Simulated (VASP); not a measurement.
A 63-atom supercell of ZnSe (zinc blende) holds Zn vacancy in charge state -1. It is relaxed twice, with the total moment held at 1 and at 3 μB. Computed with PBE GGA, VASP's PBE PAW potentials (set 64) (plane waves; VASP). Numerical set-up: PREC = Normal, LREAL = Auto, ISYM = 0, NELECT = 565.0, EDIFF = 1E-5, 400 eV cut-off, 1×1×1 Γ-centred mesh, Gaussian smearing of 0.050 eV, potentials Zn Se.

The cell is charged, with a uniform compensating background. The supercell is sampled at Γ alone, which is coarse: total energies, pressure and levels can be off, energies of defects by several tenths of an eV.

Q: Which spin state lies lower, and by how much?

A: The state with 1 μB lies lower, by 1.08 eV. To reach 3 μB, an electron has to be raised from the levels near the valence band edge into the conduction band, so the difference is mostly the cost of an excitation across the PBE gap, not an exchange splitting within the vacancy's own levels. In both runs the smearing shares the holes among nearly degenerate levels, and no Jahn–Teller distortion was sought.

The cell is a supercell with a defect, built from ZnSe (zinc blende).
